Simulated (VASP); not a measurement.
# CdPd (P1) in VASP: single point with r2SCAN

Aim: the single point of CdPd with r2SCAN.

All numbers are computed with VASP 6.6.1; they aren't measurements. Logs are shortened: lines on timing, memory, paths and dates and some standing lists are left out, and cuts for length are marked.

**1. The cell of the first run**

The typed cell holds 4 atoms: a = 5.987 Å, b = 3.086 Å, c = 3.547 Å, α = 89.86°, β = 88.52°, γ = 90.69°.

**2. Single point, r2SCAN**

Contents of POSCAR:

```
CdPd
1.0
    5.9865800000     -0.0364900000      0.0766680000
   -0.0182450000      3.0863620000      0.0038900000
    0.0459740000      0.0046660000      3.5467510000
Cd Pd
2 2
Direct
    0.9800240000      0.9374040000      0.0353500000
    0.5230450000      0.0281980000      0.0529160000
    0.2271290000      0.4577200000      0.5442700000
    0.7627550000      0.3968000000      0.4319970000
```

Contents of INCAR.step1:

```
SYSTEM = CdPd
PREC = Accurate
ENCUT = 550
ISMEAR = 1
SIGMA = 0.0123
LREAL = .False.
LASPH = .True.
NELM = 120
NBANDS = 30
GGA = PE
ALGO = Normal
EDIFF = 1E-5
LWAVE = .True.
LCHARG = .False.
GGA_COMPAT = .False.
```

Contents of INCAR.step2:

```
SYSTEM = CdPd
PREC = Accurate
ENCUT = 550
EDIFF = 1E-6
ISMEAR = 1
SIGMA = 0.0123
LREAL = .False.
LASPH = .True.
NELM = 120
ALGO = Normal
ISIF = 2
LWAVE = .False.
LCHARG = .False.
METAGGA = R2SCAN
LMIXTAU = .True.
NBANDS = 30
ISTART = 1
GGA_COMPAT = .False.
```

Contents of KPOINTS:

```
Automatic mesh
0
Gamma
  3 6 5
  0.5 0.5 0.5
```

Potentials or basis: VASP PAW PBE potentials, release 64 (Cd, Pd).

On the command line:

```console
cat potpaw_PBE.64/Cd/POTCAR potpaw_PBE.64/Pd/POTCAR > POTCAR
cp INCAR.step1 INCAR
mpirun -np 1 vasp_std > vasp.out
cp INCAR.step2 INCAR
mpirun -np 1 vasp_std > vasp.out
```

OUTCAR:

```text
SYSTEM = CdPd
   PREC = Accurate
   ENCUT = 550
   EDIFF = 1E-6
   ISMEAR = 1
   LREAL = .False.
   LASPH = .True.
   NELM = 120
   ISIF = 2
   METAGGA = R2SCAN
   ISTART = 1

 ion  position               nearest neighbor table
   1  0.980  0.937  0.035-   4 2.38   4 2.51   3 2.71   2 2.75   3 2.76   3 2.80   3 2.85   4 2.91
                             4 3.03   2 3.26
   2  0.523  0.028  0.053-   4 2.29   1 2.75   4 2.80   3 2.80   4 2.83   3 2.89   3 3.00   3 3.10
                             4 3.26   1 3.26
   3  0.227  0.458  0.544-   1 2.71   1 2.76   1 2.80   2 2.80   4 2.82   1 2.85   2 2.89   2 3.00
                             2 3.10   4 3.23
   4  0.763  0.397  0.432-   2 2.29   1 2.38   1 2.51   2 2.80   3 2.82   2 2.83   1 2.91   1 3.03
                             3 3.23   2 3.26

  LATTYP: Found a triclinic cell.
 ALAT       =     6.8799687129
 B/A-ratio  =     0.5155622312
 C/A-ratio  =     0.4486093625
 COS(alpha) =     0.0024990696
 COS(beta)  =     0.0117218555
 COS(gamma) =     0.4931483695

  Lattice vectors:

 A1 = (  -5.9406060000,   0.0411560000,   3.4700830000)
 A2 = (   0.0459740000,   0.0046660000,   3.5467510000)
 A3 = (  -0.0182450000,   3.0863620000,   0.0038900000)

Analysis of symmetry for initial positions (statically):
=====================================================================
 Subroutine PRICEL returns:
 Original cell was already a primitive cell.

 Routine SETGRP: Setting up the symmetry group for a
 triclinic supercell.

 Subroutine GETGRP returns: Found  1 space group operations
 (whereof  1 operations were pure point group operations)
 out of a pool of  2 trial point group operations.

The static configuration has the point symmetry C_1 .

Analysis of symmetry for dynamics (positions and initial velocities):
=====================================================================
 Subroutine PRICEL returns:
 Original cell was already a primitive cell.

 Routine SETGRP: Setting up the symmetry group for a
 triclinic supercell.

 Subroutine GETGRP returns: Found  1 space group operations
 (whereof  1 operations were pure point group operations)
 out of a pool of  2 trial point group operations.

The dynamic configuration has the point symmetry C_1 .

 Subroutine INISYM returns: Found  1 space group operations
 (whereof  1 operations are pure point group operations),
 and found     1 'primitive' translations

----------------------------------------------------------------------------------------

                                     Primitive cell

  volume of cell :      65.5191

  direct lattice vectors                    reciprocal lattice vectors
     5.986580000 -0.036490000  0.076668000     0.167074068  0.000990388 -0.002166965
    -0.018245000  3.086362000  0.003890000     0.001980777  0.324018342 -0.000451944
     0.045974000  0.004666000  3.546751000    -0.003613713 -0.000376785  0.281995521

  length of vectors
     5.987182108  3.086418379  3.547052021     0.167091056  0.324024711  0.282018926

  position of ions in fractional coordinates (direct lattice)
     0.980024000  0.937404000  0.035350000
     0.523045000  0.028198000  0.052916000
     0.227129000  0.457720000  0.544270000
     0.762755000  0.396800000  0.431997000

  ion indices of the primitive-cell ions
   primitive index   ion index
                 1           1
                 2           2
                 3           3
                 4           4

----------------------------------------------------------------------------------------

 KPOINTS: Automatic mesh

Automatic generation of k-mesh.
 Grid dimensions read from file:
 generate k-points for:    3    6    5

 Generating k-lattice:

  Cartesian coordinates                     Fractional coordinates (reciprocal lattice)
     0.055691356  0.000330129 -0.000722322     0.333333333  0.000000000 -0.000000000
     0.000330129  0.054003057 -0.000075324     0.000000000  0.166666667  0.000000000
    -0.000722743 -0.000075357  0.056399104    -0.000000000 -0.000000000  0.200000000

  Length of vectors
     0.055697019  0.054004119  0.056403785

  Shift w.r.t. Gamma in fractional coordinates (k-lattice)
     0.500000000  0.500000000  0.500000000

 Subroutine IBZKPT returns following result:
 ===========================================

 Found     45 irreducible k-points:

 Following reciprocal coordinates:
            Coordinates               Weight
  0.166667  0.083333  0.100000      2.000000
  0.500000  0.083333  0.100000      2.000000
 -0.166667  0.083333  0.100000      2.000000
  0.166667  0.250000  0.100000      2.000000
  0.500000  0.250000  0.100000      2.000000
 -0.166667  0.250000  0.100000      2.000000
[... 16 lines left out ...]
  0.500000  0.250000  0.300000      2.000000
 -0.166667  0.250000  0.300000      2.000000
 [... further k-points ...]
   k-points           NKPTS =     45   k-points in BZ     NKDIM =     45   number of bands    NBANDS=     30
   number of dos      NEDOS =    301   number of ions     NIONS =      4
   total plane-waves  NPLWV =  32256
   dimension x,y,z NGX =    48 NGY =   24 NGZ =   28
   dimension x,y,z NGXF=    96 NGYF=   48 NGZF=   56
   ions per type =               2   2
   NGX,Y,Z   is equivalent  to a cutoff of  13.33, 12.93, 13.12 a.u.
   NGXF,Y,Z  is equivalent  to a cutoff of  26.66, 25.85, 26.25 a.u.
 SYSTEM =  CdPd
   PREC   = accura    normal or accurate (medium, high low for compatibility)
   ISTART =      1    job   : 0-new  1-cont  2-samecut
   ICHARG =      0    charge: 1-file 2-atom 10-const
   ISPIN  =      1    spin polarized calculation?
   LNONCOLLINEAR =      F non collinear calculations
   LSORBIT =      F    spin-orbit coupling
   LASPH  =      T    aspherical Exc in radial PAW
   ENCUT  =  550.0 eV  40.42 Ry    6.36 a.u.  11.45  5.90  6.78*2*pi/ulx,y,z
   NELM   =    120;   NELMIN=  2; NELMDL=  0     # of ELM steps
   EDIFF  = 0.1E-05   stopping-criterion for ELM
   LREAL  =      F    real-space projection
   EDIFFG = 0.1E-04   stopping-criterion for IOM
   NSW    =      0    number of steps for IOM
   IBRION =     -1    ionic relax: 0-MD 1-quasi-New 2-CG
   NFREE  =      0    steps in history (QN), initial steepest desc. (CG)
   ISIF   =      2    stress and relaxation
   ISYM   =      2    0-nonsym 1-usesym 2-fastsym
   POTIM  = 0.5000    time-step for ionic-motion
   TEBEG  =    0.0;   TEEND  =   0.0 temperature during run
   PSTRESS=    0.0 pullay stress
   NELECT =      44.0000    total number of electrons
   NUPDOWN=      -1.0000    fix difference up-down
   EMIN   =  10.00;   EMAX   =-10.00  energy-range for DOS
   EFERMI =   0.00;   METHOD = LEGACY
   ISMEAR =     1;   SIGMA  =   0.01  broadening in eV -4-tet -1-fermi 0-gaus
   EFERMI_NEDOS =   21; number of points for ismear=-14 and -15
   IALGO  =     38    algorithm
   IMIX   =      4    mixing-type and parameters
     AMIX     =   0.40;   BMIX     =  1.00
     AMIX_MAG =   1.60;   BMIX_MAG =  1.00
  volume/ion in A,a.u.               =      16.38       110.54
  Fermi-wavevector in a.u.,A,eV,Ry     =   1.433628  2.709164 27.963906  2.055289
  Thomas-Fermi vector in A             =   2.553125
   LORBIT       =      0    0 simple, 1 ext, 2 COOP (PROOUT), +10 PAW based schemes
   METAGGA = R2SCAN    functional components
   LHFCALC =     F    Hartree Fock is set to
   AEXX    =    0.0000 exact exchange contribution
   IVDW    =     0    specifies the selected vdW correction
   LEPSILON=     F    determine dielectric tensor
   LRPA    =     F    only Hartree local field effects (RPA)
 non-spin polarized calculation
 Methfessel and Paxton  Order N= 1 SIGMA  =   0.01
  energy-cutoff  :      550.00
  volume of cell :       65.52
 maximum number of plane-waves:      1941
 NGX is ok and might be reduce to    48
   NGX = 23   NGY = 11   NGZ = 13

 number of electron      44.0000000 magnetization

 Free energy of the ion-electron system (eV)
  ---------------------------------------------------
  ext. energy  EPLUGINS =         0.00000000
  ---------------------------------------------------
  free energy    TOTEN  =       -86.03326590 eV

  energy without entropy =      -86.03315281  energy(sigma->0) =      -86.03322820

 E-fermi :   6.4949     XC(G=0): -13.3705

 val. band max:        6.4910536415   @ k =   0.1667   0.0833   0.5000
 cond. band min:       6.4986864448   @ k =  -0.1667   0.0833   0.5000
 fundamental gap:      0.0076328033
 Fermi energy:         6.4948700431

 k-point     1 :       0.1667    0.0833    0.1000
  band No.  band energies     occupation
      1      -3.6220      2.00000
      2      -3.3468      2.00000
      3      -3.1185      2.00000
      4      -3.0345      2.00000
      5      -2.8435      2.00000
      6      -2.7675      2.00000
[... 22 lines left out ...]
     29      18.0098      0.00000
     30      18.6306      0.00000

 k-point     2 :       0.5000    0.0833    0.1000
  band No.  band energies     occupation
      1      -3.4610      2.00000
      2      -3.2683      2.00000
      3      -3.1542      2.00000
      4      -3.0135      2.00000
      5      -2.8103      2.00000
      6      -2.7850      2.00000
[... 22 lines left out ...]
     29      17.8194      0.00000
     30      18.8755      0.00000

 k-point     3 :      -0.1667    0.0833    0.1000
  band No.  band energies     occupation
      1      -3.6129      2.00000
      2      -3.3499      2.00000
      3      -3.1349      2.00000
      4      -3.0514      2.00000
      5      -2.8451      2.00000
      6      -2.7385      2.00000
[... 22 lines left out ...]
     29      17.7232      0.00000
     30      18.2069      0.00000

 k-point     4 :       0.1667    0.2500    0.1000
  band No.  band energies     occupation
      1      -3.5482      2.00000
      2      -3.2376      2.00000
      3      -3.0828      2.00000
      4      -2.9667      2.00000
      5      -2.8502      2.00000
      6      -2.7604      2.00000
[... 616 lines left out ...]
     29      16.9290      0.00000
     30      17.5036      0.00000

 k-point    23 :       0.5000    0.2500    0.3000
  band No.  band energies     occupation
      1      -3.3419      2.00000
      2      -3.1212      2.00000
      3      -3.0331      2.00000
      4      -2.9599      2.00000
      5      -2.7829      2.00000
      6      -2.6639      2.00000
[... 22 lines left out ...]
     29      17.4478      0.00000
     30      18.0180      0.00000

 k-point    24 :      -0.1667    0.2500    0.3000
  band No.  band energies     occupation
      1      -3.5117      2.00000
      2      -3.2254      2.00000
      3      -3.0820      2.00000
      4      -2.9788      2.00000
      5      -2.8090      2.00000
      6      -2.6642      2.00000
[... 22 lines left out ...]
     29      16.9163      0.00000
     30      17.3722      0.00000

 [... further k-points ...]

------------------------ aborting loop because EDIFF is reached ----------------------------------------

  FORCE on cell =-STRESS in cart. coord.  units (eV):
  Direction    XX          YY          ZZ          XY          YZ          ZX
  --------------------------------------------------------------------------------------
  -------------------------------------------------------------------------------------
  Total       10.8593834      7.7919405      7.7437234      1.5807089      4.1248915      0.1831776
  in kB      265.5510089    190.5409888    189.3619072     38.6540218    100.8684436      4.4793513
  external PRESSURE =     215.1513016 kB  Pullay stress =       0.0000000 kB

 VOLUME and BASIS-vectors are now :
 -----------------------------------------------------------------------------
  energy-cutoff  :      550.00
  volume of cell :       65.52
      direct lattice vectors                 reciprocal lattice vectors
     5.986580000 -0.036490000  0.076668000     0.167074068  0.000990388 -0.002166965
    -0.018245000  3.086362000  0.003890000     0.001980777  0.324018342 -0.000451944
     0.045974000  0.004666000  3.546751000    -0.003613713 -0.000376785  0.281995521

 POSITION                                       TOTAL-FORCE (eV/Angst)
 -----------------------------------------------------------------------------------
      5.85151      2.85757      0.20416         3.264067     -0.907397     -2.671549
      3.13317      0.06819      0.22789        -4.469533     -2.594364     -3.173474
      1.37640      1.40694      1.94958         1.002155      0.099095     -0.098489
      4.57891      1.19885      1.59221         0.203311      3.402666      5.943511
 -----------------------------------------------------------------------------------
    total drift:                                0.000165      0.001036      0.000482

  FREE ENERGIE OF THE ION-ELECTRON SYSTEM (eV)
  ---------------------------------------------------
  free  energy   TOTEN  =       -86.0332658974 eV

  energy  without entropy=      -86.0331528067  energy(sigma->0) =      -86.03322820
```

Run time: 3.1 min. Hardware: 1 thread of Intel Xeon (Emerald Rapids), shared host; peak memory 0.23 GiB.

What came out:

```
Free energy            : -86.0333 eV
Pressure               : 21.5 GPa
Largest force          : 6.852 eV/Å
Band gap on the k mesh : zero (bands 22 and 23 overlap by 2.46 eV)
```

Forces in eV/Å, atoms in the order of the input:
```
Cd   3.264 -0.907 -2.672
Cd  -4.470 -2.594 -3.173
Pd   1.002  0.099 -0.098
Pd   0.203  3.403  5.944
```

Stress tensor (GPa, compression positive):
```
26.56  3.87  0.45
 3.87 19.05 10.09
 0.45 10.09 18.94
```

Caveat: the stress differs along the axes, from 19 to 27 GPa; the PAW data sets were made with another functional, which shifts forces and pressure a little.
